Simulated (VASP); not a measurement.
SrTe (rock salt) relaxed at rising pressure, in one space group throughout; other phases were not tried. The pressures are those reached. Level of theory: LDA (Ceperley-Alder, Perdew-Zunger), VASP's LDA PAW potentials (set 64) (plane waves; VASP).

| P (GPa) | V (Å³/atom) | k-mesh |
|---|---|---|
| 0.02 | 34.880 | 7×7×7 |
| 4.98 | 31.508 | 7×7×7 |
| 9.91 | 29.300 | 8×8×8 |
| 19.92 | 26.338 | 8×8×8 |
| 29.96 | 24.324 | 11×11×11 |

A change of mesh leaves a small step in the series.

Problem. Fit an equation of state and predict the volume at 45.07 GPa.

Solution. Least squares on the third-order Birch-Murnaghan form, P = (3B0/2)(y⁷ − y⁵)[1 + (3/4)(B′ − 4)(y² − 1)] with y = (V0/V)^(1/3), gives V0 = 34.880 Å³/atom, B0 = 40 GPa and B′ = 4.0, and so 22.223 Å³/atom. The run gave 22.183 Å³/atom, -0.2 % from the fit.

Pressures at which the relaxation failed are left out.

The compound is SrTe in the rock salt structure.
